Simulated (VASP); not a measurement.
# AlRh3 (P4/mmm) in VASP: notebook

Runs on AlRh3. Level: PBE. Tasks: relaxation of cell and atoms, single point.

All numbers are computed with VASP 6.6.1; they aren't measurements. Logs are shortened: lines on timing, memory, paths and dates and some standing lists are left out, and cuts for length are marked.

## (1) The cell of the first run

It takes space group P4/mmm (No. 123, tetragonal). The conventional cell has a = 3.126 Å, b = 3.126 Å, c = 5.802 Å, α = 90.00°, β = 90.00°, γ = 90.00°. Within 3.0 Å of Al (site symmetry 4/mmm) lie 6 Rh at 2.21 to 2.90 Å. Within 3.0 Å of Rh (site symmetry 4/mmm) lie 6 Rh at 2.21 to 2.90 Å. Rh (site symmetry 4/mmm) has 4 Rh at 2.21 Å and 2 Al at 2.90 Å within 3.0 Å. Within 3.0 Å of Rh (site symmetry 4/mmm) lie 4 Al at 2.21 Å and 2 Rh at 2.90 Å.

The cell was generated, and may not be a known phase.

## (2) Relaxation of cell and atoms, PBE

Contents of INCAR:

```
PREC     = Accurate       # precision mode
ENCUT    = 500            # plane-wave cutoff, eV
EDIFF    = 1E-7           # SCF threshold, eV
ISMEAR   = 0              # smearing method
SIGMA    = 0.1            # smearing width, eV
LREAL    = False          # projectors in reciprocal space
LASPH    = True           # aspherical terms in the spheres
NELM     = 120            # most SCF steps
ALGO     = Normal         # electronic algorithm
ISIF     = 3              # what is computed and relaxed
LWAVE    = False          # write WAVECAR
LCHARG   = False          # write CHGCAR
GGA      = PE             # functional
IBRION   = 2              # ionic algorithm
NSW      = 90             # ionic steps
EDIFFG   = -0.04          # ionic threshold
GGA_COMPAT= False        
NELMIN   = 4
```

Contents of KPOINTS:

```
regular mesh
0
Gamma
  6 6 4
```

Contents of POSCAR:

```
AlRh3
1.0
    3.1263552700      0.0000000000      0.0000000000
    0.0000000000      3.1263552700      0.0000000000
    0.0000000000      0.0000000000      5.8017748100
Al Rh
1 3
Direct
    0.0000000000      0.0000000000      0.5000000000
    0.5000000000      0.5000000000      0.0000000000
    0.0000000000      0.0000000000      0.0000000000
    0.5000000000      0.5000000000      0.5000000000
```

Potentials or basis: VASP PAW PBE potentials, release 64 (Al, Rh_pv).

Launch:

```sh
$ cat potpaw_PBE.64/Al/POTCAR potpaw_PBE.64/Rh_pv/POTCAR > POTCAR
$ mpirun -np 1 vasp_std > vasp.out
```

OUTCAR:

```text
PREC = Accurate
   ENCUT = 500
   EDIFF = 1E-7
   ISMEAR = 0
   LREAL = False
   LASPH = True
   NELM = 120
   ISIF = 3
   GGA = PE
   IBRION = 2
   NSW = 90
   EDIFFG = -0.04
   NELMIN = 4

 ion  position               nearest neighbor table
   1  0.000  0.000  0.500-   4 2.21   4 2.21   4 2.21   4 2.21   3 2.90   3 2.90
   2  0.500  0.500  0.000-   3 2.21   3 2.21   3 2.21   3 2.21   4 2.90   4 2.90
   3  0.000  0.000  0.000-   2 2.21   2 2.21   2 2.21   2 2.21   1 2.90   1 2.90
   4  0.500  0.500  0.500-   1 2.21   1 2.21   1 2.21   1 2.21   2 2.90   2 2.90

  LATTYP: Found a simple tetragonal cell.
 ALAT       =     3.1263552700
 C/A-ratio  =     1.8557631200

  Lattice vectors:

 A1 = (   3.1263552700,   0.0000000000,   0.0000000000)
 A2 = (   0.0000000000,   3.1263552700,   0.0000000000)
 A3 = (   0.0000000000,   0.0000000000,   5.8017748100)

Analysis of symmetry for initial positions (statically):
=====================================================================
 Subroutine PRICEL returns:
 Original cell was already a primitive cell.

 Routine SETGRP: Setting up the symmetry group for a
 simple tetragonal supercell.

 Subroutine GETGRP returns: Found 16 space group operations
 (whereof 16 operations were pure point group operations)
 out of a pool of 16 trial point group operations.

The static configuration has the point symmetry D_4h.

Analysis of symmetry for dynamics (positions and initial velocities):
=====================================================================
 Subroutine PRICEL returns:
 Original cell was already a primitive cell.

 Routine SETGRP: Setting up the symmetry group for a
 simple tetragonal supercell.

 Subroutine GETGRP returns: Found 16 space group operations
 (whereof 16 operations were pure point group operations)
 out of a pool of 16 trial point group operations.

The dynamic configuration has the point symmetry D_4h.

 Subroutine INISYM returns: Found 16 space group operations
 (whereof 16 operations are pure point group operations),
 and found     1 'primitive' translations

----------------------------------------------------------------------------------------

                                     Primitive cell

  volume of cell :      56.7071

  direct lattice vectors                    reciprocal lattice vectors
     3.126355270  0.000000000  0.000000000     0.319861281  0.000000000  0.000000000
     0.000000000  3.126355270  0.000000000     0.000000000  0.319861281  0.000000000
     0.000000000  0.000000000  5.801774810     0.000000000  0.000000000  0.172361050

[... 74 lines left out ...]
   ions per type =               1   3
   NGX,Y,Z   is equivalent  to a cutoff of  12.76, 12.76, 12.03 a.u.
   NGXF,Y,Z  is equivalent  to a cutoff of  25.52, 25.52, 24.07 a.u.
 SYSTEM =  unknown system
   PREC   = accura    normal or accurate (medium, high low for compatibility)
   ISTART =      0    job   : 0-new  1-cont  2-samecut
   ICHARG =      2    charge: 1-file 2-atom 10-const
   ISPIN  =      1    spin polarized calculation?
   LNONCOLLINEAR =      F non collinear calculations
   LSORBIT =      F    spin-orbit coupling
   LASPH  =      T    aspherical Exc in radial PAW
   ENCUT  =  500.0 eV  36.75 Ry    6.06 a.u.   5.70  5.70 10.58*2*pi/ulx,y,z
   NELM   =    120;   NELMIN=  4; NELMDL= -5     # of ELM steps
   EDIFF  = 0.1E-06   stopping-criterion for ELM
   LREAL  =      F    real-space projection
   EDIFFG = -.4E-01   stopping-criterion for IOM
   NSW    =     90    number of steps for IOM
   IBRION =      2    ionic relax: 0-MD 1-quasi-New 2-CG
   NFREE  =      1    steps in history (QN), initial steepest desc. (CG)
   ISIF   =      3    stress and relaxation
   ISYM   =      2    0-nonsym 1-usesym 2-fastsym
   POTIM  = 0.5000    time-step for ionic-motion
   TEBEG  =    0.0;   TEEND  =   0.0 temperature during run
   PSTRESS=    0.0 pullay stress
   NELECT =      48.0000    total number of electrons
   NUPDOWN=      -1.0000    fix difference up-down
   EMIN   =  10.00;   EMAX   =-10.00  energy-range for DOS
   EFERMI =   0.00;   METHOD = LEGACY
   ISMEAR =     0;   SIGMA  =   0.10  broadening in eV -4-tet -1-fermi 0-gaus
   EFERMI_NEDOS =   21; number of points for ismear=-14 and -15
   IALGO  =     38    algorithm
   IMIX   =      4    mixing-type and parameters
     AMIX     =   0.40;   BMIX     =  1.00
     AMIX_MAG =   1.60;   BMIX_MAG =  1.00
  volume/ion in A,a.u.               =      14.18        95.67
  Fermi-wavevector in a.u.,A,eV,Ry     =   1.548612  2.926453 32.629497  2.398200
  Thomas-Fermi vector in A             =   2.653538
   LORBIT       =      0    0 simple, 1 ext, 2 COOP (PROOUT), +10 PAW based schemes
   GGA     = PE    functional components
   LHFCALC =     F    Hartree Fock is set to
   AEXX    =    0.0000 exact exchange contribution
   IVDW    =     0    specifies the selected vdW correction
   LEPSILON=     F    determine dielectric tensor
   LRPA    =     F    only Hartree local field effects (RPA)
 conjugate gradient relaxation of ions
 non-spin polarized calculation
 Gauss-broadening in eV      SIGMA  =   0.10
  energy-cutoff  :      500.00
  volume of cell :       56.71
 maximum number of plane-waves:      1460
 NGX is ok and might be reduce to    24
   NGX = 11   NGY = 11   NGZ = 21

--------------------------------------- Ionic step        1  -------------------------------------------

 number of electron      48.0000012 magnetization

 Free energy of the ion-electron system (eV)
  ---------------------------------------------------
  ext. energy  EPLUGINS =         0.00000000
  ---------------------------------------------------
  free energy    TOTEN  =       -20.71658556 eV

  energy without entropy =      -20.68810231  energy(sigma->0) =      -20.70234393

 E-fermi :  10.6773     XC(G=0): -12.8030

 val. band max:       10.6705780533   @ k =   0.3333   0.0000   0.5000
 cond. band min:      10.6888778369   @ k =   0.3333   0.3333   0.5000
 fundamental gap:      0.0182997836
 Fermi energy:        10.6773414017
[... 1604 lines left out ...]
  FREE ENERGIE OF THE ION-ELECTRON SYSTEM (eV)
  ---------------------------------------------------
  free  energy   TOTEN  =       -23.7657794679 eV

  energy  without entropy=      -23.7289266990  energy(sigma->0) =      -23.74735308

[... ionic steps 4 to 9 ...]

--------------------------------------- Ionic step       10  -------------------------------------------

 number of electron      47.9999986 magnetization

------------------------ aborting loop because EDIFF is reached ----------------------------------------
[... 71 lines left out ...]
--------------------------------------- Ionic step       12  -------------------------------------------

 number of electron      48.0000008 magnetization

 Free energy of the ion-electron system (eV)
  ---------------------------------------------------
  ext. energy  EPLUGINS =         0.00000000
  ---------------------------------------------------
  free energy    TOTEN  =       -24.22443554 eV

  energy without entropy =      -24.18552901  energy(sigma->0) =      -24.20498228

 E-fermi :   8.5719     XC(G=0): -12.1618

 val. band max:        8.5626393344   @ k =   0.1667   0.1667   0.5000
 cond. band min:       8.5740557416   @ k =   0.5000   0.3333   0.5000
 fundamental gap:      0.0114164072
 Fermi energy:         8.5718824905
[... 775 lines left out ...]
  FREE ENERGIE OF THE ION-ELECTRON SYSTEM (eV)
  ---------------------------------------------------
  free  energy   TOTEN  =       -24.2244355413 eV

  energy  without entropy=      -24.1855290137  energy(sigma->0) =      -24.20498228

 reached required accuracy - stopping structural energy minimisation
```

OSZICAR:

```text
N       E                     dE             d eps       ncg     rms          rms(c)
DAV:   1     0.549031383962E+03    0.54903E+03   -0.28897E+04  1760   0.182E+03
[... 199 lines left out ...]
DAV:   4    -0.242245410395E+02    0.22817E-02   -0.57518E-03  1768   0.746E-01    0.742E-02
DAV:   5    -0.242244447355E+02    0.96304E-04   -0.38744E-04  1784   0.170E-01    0.417E-02
DAV:   6    -0.242244401859E+02    0.45496E-05   -0.13529E-04  1736   0.154E-01    0.336E-02
DAV:   7    -0.242244333494E+02    0.68365E-05   -0.37198E-05  1756   0.805E-02    0.106E-02
DAV:   8    -0.242244358225E+02   -0.24731E-05   -0.50039E-06  1768   0.184E-02    0.177E-03
DAV:   9    -0.242244356205E+02    0.20209E-06   -0.17845E-07  1160   0.346E-03    0.749E-04
DAV:  10    -0.242244355413E+02    0.79213E-07   -0.24466E-08   840   0.120E-03
  12 F= -.24224436E+02 E0= -.24204982E+02  d E =-.211649E-03
```

CONTCAR:

```text
AlRh3
   1.00000000000000
     3.5439486900091643    0.0000000000000000    0.0000000000000000
     0.0000000000000000    3.5439486900091643    0.0000000000000000
     0.0000000000000000    0.0000000000000000    5.1636750439631252
  Al              Rh
     1     3
Direct
     0.0000000000000000    1.0000000000000000    0.5000000000000000
     0.5000000000000000    0.5000000000000000    0.0000000000000000
     0.0000000000000000    1.0000000000000000    0.0000000000000000
     0.5000000000000000    0.5000000000000000    0.5000000000000000

  0.00000000E+00  0.00000000E+00  0.00000000E+00
  0.00000000E+00  0.00000000E+00  0.00000000E+00
  0.00000000E+00  0.00000000E+00  0.00000000E+00
  0.00000000E+00  0.00000000E+00  0.00000000E+00
```

Run time: 7.2 min. Hardware: 1 thread of Intel Xeon Platinum 8259CL at 2.50GHz (Skylake/Cascade Lake), shared host; peak memory 0.19 GiB.

What came out:

| Quantity | Value |
| --- | --- |
| Free energy | -24.2244 eV |
| Relaxed volume | 16.21 Å³/atom |
| Relaxed cell | a = 3.544 Å, b = 3.544 Å, c = 5.164 Å, α = 90.00°, β = 90.00°, γ = 90.00° |
| Space group after relaxing (to 0.1 Å) | P4/mmm (No. 123) |
| Energy gained by relaxing | 877.0 meV/atom |
| Ionic steps | 12 |
| Pressure after relaxing | 0.0 GPa |
| Band gap on the k mesh | zero (bands 24 and 25 overlap by 1.48 eV) |

The path:
```
step  energy change (eV)  largest force (eV/Å)  pressure (GPa)  volume (Å³)
   1              0.0000                0.0000           58.90        56.71
   2              1.3790                0.0000          -22.39       106.25
   3             -3.0492                0.0000          -12.20        73.27
   4             -3.1446                0.0000           -8.47        71.23
   5             -3.1651                0.0000           -5.06        69.68
   6             -3.1652                0.0000           -5.70        69.95
   7             -3.4664                0.0000           -0.73        65.68
   8             -3.4941                0.0000            1.85        64.33
   9             -3.4948                0.0000            2.42        64.07
  10             -3.5037                0.0000           -1.63        65.50
  11             -3.5076                0.0000           -0.24        64.97
  12             -3.5078                0.0000            0.01        64.85
```

Final structure:
```
Al Rh
1.0
     3.54395    0.00000    0.00000
     0.00000    3.54395    0.00000
     0.00000    0.00000    5.16368
Al Rh
1 3
Direct
  0.00000 0.00000 0.50000
  0.50000 0.50000 0.00000
  0.00000 0.00000 0.00000
  0.50000 0.50000 0.50000
```

Levels at points of the mesh, in eV from the Fermi level:
```tsv
k point	band 22	band 23	band 24	band 25	band 26	band 27
(0.00, 0.00, 0.00)	-0.59	0.27	0.27	1.14	2.75	3.60
(0.50, 0.00, 0.00)	-0.77	-0.53	-0.26	-0.24	0.04	2.85
(0.50, 0.50, 0.00)	-0.82	-0.56	0.33	0.40	0.40	2.38
(0.00, 0.00, 0.50)	-1.01	-0.10	-0.10	1.14	2.75	5.04
(0.50, 0.00, 0.50)	-1.15	-1.11	-1.03	-0.98	-0.09	0.65
(0.50, 0.50, 0.50)	-0.62	0.21	0.21	0.95	0.95	1.78
```

## (3) Single point, PBE, collinear spin, ferromagnetic start

This run uses another cell than the first one, of 16.25 Å³/atom.

Contents of INCAR:

```
SYSTEM = AlRh3
  PREC = Accurate
  ENCUT = 500
  EDIFF = 1E-6
  ISMEAR = 0
  SIGMA = 0.1
  LREAL = .FALSE.
  LASPH = .TRUE.
  NELM = 200
  ALGO = Normal
  ISIF = 2
  LWAVE = .FALSE.
  LCHARG = .FALSE.
  ISPIN = 2
  MAGMOM = 0 1 1 1
  LORBIT = 11
  LMAXMIX = 4
  GGA = PE
  NBANDS = 36
  GGA_COMPAT = .FALSE.
```

Contents of KPOINTS:

```
Automatic mesh
0
G
  6 6 4
  0 0 0
```

Contents of POSCAR:

```
AlRh3
1.0
    3.5456108912      0.0000000000      0.0000000000
    0.0000000000      3.5456108912      0.0000000000
    0.0000000000      0.0000000000      5.1703292773
Al Rh
1 3
Direct
    0.0000000000      0.0000000000      0.5000000000
    0.5000000000      0.5000000000      0.0000000000
    0.0000000000      0.0000000000      0.0000000000
    0.5000000000      0.5000000000      0.5000000000
```

Potentials or basis: VASP PAW PBE potentials, release 64 (Al, Rh_pv).

Launch:

```sh
$ cat potpaw_PBE.64/Al/POTCAR potpaw_PBE.64/Rh_pv/POTCAR > POTCAR
$ mpirun -np 1 vasp_std > vasp.out
```

It took 2.1 min on 1 thread of Intel Xeon Platinum 8259CL at 2.50GHz (Skylake/Cascade Lake), shared host; peak memory 0.25 GiB.

It converged, with:

```yaml
Free_energy: -24.2764 eV
Pressure: 0.9 GPa
Net_moment: 1.58 μB per cell
Site_moments: Al +0.00; Rh +0.87, +0.42, +0.27 μB
Valence_electrons_inside_the_program's_atomic_spheres: Al 0.78; Rh 13.78, 13.84, 13.89
```

Stress tensor (GPa, compression positive):
```
 1.42  0.00  0.00
 0.00  1.42  0.00
 0.00  0.00 -0.15
```

Levels at points of the mesh, in eV from the Fermi level:
Spin up:
| k point | band 21 | band 22 | band 23 | band 24 | band 25 | band 26 | band 27 | band 28 | band 29 | band 30 |
| --- | --- | --- | --- | --- | --- | --- | --- | --- | --- | --- |
| (0.00, 0.00, 0.00) | -0.97 | -0.72 | -0.13 | -0.13 | 0.80 | 2.46 | 3.55 | 3.55 | 4.11 | 9.24 |
| (0.50, 0.00, 0.00) | -1.76 | -0.93 | -0.73 | -0.62 | -0.42 | -0.29 | 2.74 | 3.46 | 4.49 | 5.91 |
| (0.50, 0.50, 0.00) | -1.03 | -1.03 | -0.68 | -0.02 | -0.02 | 0.21 | 2.34 | 4.05 | 4.17 | 4.17 |
| (0.00, 0.00, 0.50) | -1.63 | -1.20 | -0.48 | -0.48 | 0.80 | 2.46 | 4.97 | 4.97 | 7.14 | 7.98 |
| (0.50, 0.00, 0.50) | -1.65 | -1.37 | -1.29 | -1.21 | -1.10 | -0.35 | 0.51 | 0.80 | 7.75 | 9.59 |
| (0.50, 0.50, 0.50) | -1.13 | -0.72 | -0.20 | -0.20 | 0.85 | 0.85 | 1.70 | 2.49 | 2.81 | 2.81 |
Spin down:
| k point | band 19 | band 20 | band 21 | band 22 | band 23 | band 24 | band 25 | band 26 | band 27 | band 28 |
| --- | --- | --- | --- | --- | --- | --- | --- | --- | --- | --- |
| (0.00, 0.00, 0.00) | -1.44 | -0.60 | -0.60 | -0.52 | 0.57 | 0.57 | 1.27 | 2.82 | 3.58 | 3.58 |
| (0.50, 0.00, 0.00) | -2.06 | -1.89 | -1.36 | -0.73 | -0.49 | -0.16 | 0.00 | 0.28 | 2.84 | 3.62 |
| (0.50, 0.50, 0.00) | -0.96 | -0.84 | -0.68 | -0.68 | -0.51 | 0.37 | 0.72 | 0.72 | 2.37 | 4.22 |
| (0.00, 0.00, 0.50) | -1.77 | -1.37 | -1.37 | -0.90 | 0.19 | 0.19 | 1.27 | 2.82 | 5.04 | 5.04 |
| (0.50, 0.00, 0.50) | -1.97 | -1.34 | -1.04 | -1.01 | -0.98 | -0.94 | -0.92 | -0.02 | 0.71 | 1.00 |
| (0.50, 0.50, 0.50) | -1.45 | -0.88 | -0.84 | -0.60 | 0.52 | 0.52 | 0.99 | 0.99 | 1.78 | 2.58 |
